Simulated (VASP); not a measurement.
Method: PBEsol GGA, VASP's PBE PAW potentials (set 64) (plane waves; VASP).

VASP input:

### POSCAR
```
GaN
1.0
  3.1163375935   0.0000000000   0.0000000000
  0.0000000000   3.1163375935   0.0000000000
  0.0000000000   0.0000000000   4.5858451838
Ga N
2 2
Direct
  0.0000000000   0.0000000000   0.0000000000
  0.5000000000   0.5000000000   0.5000000000
  0.5000000000   0.0000000000   0.2500000000
  0.0000000000   0.5000000000   0.7500000000
```

### INCAR
```
# general
SYSTEM             =GaN
PREC               =Accurate
ENCUT              =620   # plane-wave cut-off (eV)
LREAL              =F   # projection in real space or not
LASPH              =T

# electronic loop
EDIFF              =1E-6   # SCF stop (eV)
NELM               =100
ALGO               =Normal
LMAXMIX            =4

# smearing
ISMEAR             =0   # Gaussian
SIGMA              =0.05   # width (eV)

# functional
GGA                =PS

# ions
IBRION             =2
NSW                =30   # most ionic steps
ISIF               =3   # ions, shape and volume
EDIFFG             =-0.01   # ionic stop

# output
LWAVE              =F
LCHARG             =F

# other
LATTICE_CONSTRAINTS=.FALSE. .FALSE. .TRUE.
```

### KPOINTS
```
Regular mesh
0
Gamma
7 7 5
```

POTCAR, in this order: Ga_d N (PBE.64 set). Program: vasp_std.

Output of the run:

OSZICAR:
```
       N       E                     dE             d eps       ncg     rms          rms(c)
DAV:   1     0.268996197435E+03    0.26900E+03   -0.20538E+04  1512   0.335E+03
DAV:   2     0.436697365525E+01   -0.26463E+03   -0.25600E+03  1458   0.527E+02
DAV:   3    -0.284868528526E+02   -0.32854E+02   -0.32521E+02  1476   0.156E+02
DAV:   4    -0.299036862251E+02   -0.14168E+01   -0.14126E+01  1830   0.337E+01
DAV:   5    -0.299286624616E+02   -0.24976E-01   -0.24962E-01  1526   0.414E+00    0.103E+01
DAV:   6    -0.261854433692E+02    0.37432E+01   -0.13124E+01  2414   0.591E+01    0.305E+00
DAV:   7    -0.262659693630E+02   -0.80526E-01   -0.16465E+00  1362   0.113E+01    0.263E+00
DAV:   8    -0.262438729448E+02    0.22096E-01   -0.31154E-01  2368   0.877E+00    0.981E-01
DAV:   9    -0.262174326404E+02    0.26440E-01   -0.12440E-01  2300   0.626E+00    0.281E-01
DAV:  10    -0.262183152013E+02   -0.88256E-03   -0.68137E-03  1438   0.882E-01    0.111E-01
DAV:  11    -0.262182651699E+02    0.50031E-04   -0.71299E-04  1976   0.548E-01    0.174E-02
DAV:  12    -0.262182707580E+02   -0.55882E-05   -0.13927E-04  1586   0.944E-02    0.110E-02
DAV:  13    -0.262182695129E+02    0.12451E-05   -0.18450E-05  1882   0.946E-02    0.239E-03
DAV:  14    -0.262182696397E+02   -0.12676E-06   -0.19650E-06  1090   0.245E-02
   1 F= -.26218270E+02 E0= -.26218270E+02  d E =-.262183E+02
```

**OUTCAR**
```
------------------------ aborting loop because EDIFF is reached ----------------------------------------
  FORCE on cell =-STRESS in cart. coord.  units (eV):
  Direction    XX          YY          ZZ          XY          YZ          ZX
  --------------------------------------------------------------------------------------
  Total        1.5302925      1.5302925      0.0290103      0.0000000      0.0000000      0.0000000
  in kB       55.0524484     55.0524484      1.0436494      0.0000000      0.0000000      0.0000000
  external PRESSURE =      37.0495154 kB  Pullay stress =       0.0000000 kB
  volume of cell :       44.54
      direct lattice vectors                 reciprocal lattice vectors
     3.116337593  0.000000000  0.000000000     0.320889496  0.000000000  0.000000000
     0.000000000  3.116337593  0.000000000     0.000000000  0.320889496  0.000000000
     0.000000000  0.000000000  4.585845184     0.000000000  0.000000000  0.218062311
  FREE ENERGIE OF THE ION-ELECTRON SYSTEM (eV)
  ---------------------------------------------------
  free  energy   TOTEN  =       -26.2182696397 eV

  energy  without entropy=      -26.2182696397  energy(sigma->0) =      -26.21826964

 reached required accuracy - stopping structural energy minimisation
```
(Selected blocks of OUTCAR.)

The compound is GaN in the zinc blende structure, a metastable form; wurtzite is the usual one. This cell is a film held at an in-plane strain of -2 % and -2 %.
